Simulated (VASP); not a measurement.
Calculation: LDA (Ceperley-Alder, Perdew-Zunger), VASP's LDA PAW potentials (set 64) (plane waves; VASP).

VASP input:

KPOINTS:
```
Automatic
0
G
 5 7 7
0 0 0
```

INCAR:
```
SYSTEM = GaN
PREC = Accurate
ENCUT = 520
EDIFF = 1E-6
NELM = 100
ALGO = Normal
LREAL = .FALSE.
LASPH = .TRUE.
ISMEAR = 0
SIGMA = 0.05
LMAXMIX = 4
LWAVE = .TRUE.
LCHARG = .FALSE.
LORBIT = 11
ISIF = 2
```

File POSCAR:
```
GaN
1
    4.3741243009     0.0000000000     0.0000000000
    0.0000000000     3.0940162310     0.0000000000
    0.0000000000     0.0000000000     3.1941616398
Ga N
2 2
Direct
  0.0027551342   0.0000000000   0.0000000000
  0.5027551342   0.5000000000   0.5000000000
  0.2472448658   0.0000000000   0.5000000000
  0.7472448658   0.5000000000   0.0000000000
```

KPOINTS_OPT:
```
k-points along high-symmetry lines
15
Line-mode
Reciprocal
  0.000000   0.000000   0.000000 ! GAMMA
  0.500000   0.500000   0.000000 ! S

  0.000000   0.000000   0.000000 ! GAMMA
  0.000000   0.000000   0.500000 ! Z

  0.000000   0.000000   0.000000 ! GAMMA
  0.500000   0.000000   0.000000 ! X

  0.000000   0.000000   0.000000 ! GAMMA
  0.000000   0.500000   0.000000 ! Y

  0.000000   0.000000   0.000000 ! GAMMA
  0.500000   0.000000   0.500000 ! U

  0.000000   0.000000   0.000000 ! GAMMA
  0.000000   0.500000   0.500000 ! T

  0.500000   0.500000   0.000000 ! S
  0.500000   0.500000   0.500000 ! R

  0.000000   0.000000   0.500000 ! Z
  0.500000   0.500000   0.500000 ! R
```

POTCAR, in this order: Ga_d N (LDA.64 set). Program: vasp_std.

The resulting files:

OSZICAR:
```
       N       E                     dE             d eps       ncg     rms          rms(c)
DAV:   1     0.258886368410E+03    0.25889E+03   -0.18711E+04  2316   0.304E+03
DAV:   2     0.139647484762E+00   -0.25875E+03   -0.25002E+03  2296   0.511E+02
DAV:   3    -0.309292743069E+02   -0.31069E+02   -0.30858E+02  2430   0.149E+02
DAV:   4    -0.320740854275E+02   -0.11448E+01   -0.11420E+01  2832   0.297E+01
DAV:   5    -0.320937879605E+02   -0.19703E-01   -0.19694E-01  2446   0.355E+00    0.109E+01
DAV:   6    -0.278531299187E+02    0.42407E+01   -0.15403E+01  3842   0.611E+01    0.321E+00
DAV:   7    -0.278999877356E+02   -0.46858E-01   -0.15686E+00  2214   0.975E+00    0.260E+00
DAV:   8    -0.278618902253E+02    0.38098E-01   -0.31380E-01  3692   0.790E+00    0.978E-01
DAV:   9    -0.278386230649E+02    0.23267E-01   -0.11559E-01  3732   0.583E+00    0.281E-01
DAV:  10    -0.278395610816E+02   -0.93802E-03   -0.56239E-03  2584   0.814E-01    0.967E-02
DAV:  11    -0.278392224246E+02    0.33866E-03   -0.17503E-03  3416   0.821E-01    0.921E-03
DAV:  12    -0.278392432413E+02   -0.20817E-04   -0.20487E-04  2190   0.111E-01    0.146E-02
DAV:  13    -0.278392375866E+02    0.56546E-05   -0.25753E-05  3024   0.736E-02    0.162E-03
DAV:  14    -0.278392380442E+02   -0.45754E-06   -0.50437E-06  2202   0.173E-02
   1 F= -.27839238E+02 E0= -.27839238E+02  d E =-.133409E-11
       N       E                     dE             ncg
       N       E                     dE             ncg
       N       E                     dE             ncg
```

### OUTCAR
```
------------------------ aborting loop because EDIFF is reached ----------------------------------------
  FORCE on cell =-STRESS in cart. coord.  units (eV):
  Direction    XX          YY          ZZ          XY          YZ          ZX
  --------------------------------------------------------------------------------------
  Total        1.9478965      2.8494755      0.0476625      0.0000000      0.0000000      0.0000000
  in kB       72.1947917    105.6099686      1.7665131      0.0000000      0.0000000      0.0000000
  external PRESSURE =      59.8570911 kB  Pullay stress =       0.0000000 kB
  volume of cell :       43.23
      direct lattice vectors                 reciprocal lattice vectors
     4.374124301  0.000000000  0.000000000     0.228617189  0.000000000  0.000000000
     0.000000000  3.094016231  0.000000000     0.000000000  0.323204510  0.000000000
     0.000000000  0.000000000  3.194161640     0.000000000  0.000000000  0.313071195
  FREE ENERGIE OF THE ION-ELECTRON SYSTEM (eV)
  ---------------------------------------------------
  free  energy   TOTEN  =       -27.8392380442 eV

  energy  without entropy=      -27.8392380442  energy(sigma->0) =      -27.83923804

 total charge

# of ion       s       p       d       tot
------------------------------------------
    1        0.810   0.980  10.213  12.003
    2        0.810   0.980  10.213  12.003
    3        1.209   2.531   0.000   3.740
    4        1.209   2.531   0.000   3.740
--------------------------------------------------
tot          4.037   7.022  20.426  31.485
```
(Selected blocks of OUTCAR.)

**OUTCAR**
```
 val. band max:        5.7743688728   @ k =   0.0000   0.0000   0.0000

 cond. band min:       7.7803568306   @ k =   0.0000   0.0000   0.0000


 Fermi energy:         5.9881069238

 k-point     1 :       0.0000    0.0000    0.0000
  band No.  band energies     occupation
      1     -10.6298      2.00000
      2      -9.3793      2.00000
      3      -7.9531      2.00000
      4      -7.9385      2.00000
      5      -7.9292      2.00000
      6      -7.8662      2.00000
      7      -7.5929      2.00000
      8      -7.5710      2.00000
      9      -7.5624      2.00000
     10      -7.5601      2.00000
     11      -7.4661      2.00000
     12      -5.6496      2.00000
     13      -0.6372      2.00000
     14       2.4196      2.00000
     15       2.9036      2.00000
     16       5.5487      2.00000
     17       5.7285      2.00000
     18       5.7744      2.00000
     19       7.7804      0.00000
     20       8.8127      0.00000
     21      12.3775      0.00000
     22      15.8082      0.00000

 k-point     2 :       0.2000    0.0000    0.0000
  band No.  band energies     occupation
      1     -10.4606      2.00000
      2      -9.4270      2.00000
      3      -7.9214      2.00000
      4      -7.9097      2.00000
      5      -7.9002      2.00000
      6      -7.8429      2.00000
      7      -7.6306      2.00000
      8      -7.6130      2.00000
      9      -7.5715      2.00000
     10      -7.5532      2.00000
     11      -7.4753      2.00000
     12      -6.1887      2.00000
     13       0.0724      2.00000
     14       2.6700      2.00000
     15       3.1395      2.00000
     16       4.6778      2.00000
     17       5.1756      2.00000
     18       5.4452      2.00000
     19       8.8597      0.00000
     20       9.2239      0.00000
     21      12.5532      0.00000
     22      15.2832      0.00000

 k-point     3 :       0.4000    0.0000    0.0000
  band No.  band energies     occupation
      1     -10.0395      2.00000
...
```

The compound is GaN in the zinc blende structure, a metastable form; wurtzite is the usual one. This cell is a film held at an in-plane strain of -2 % and -2 %.
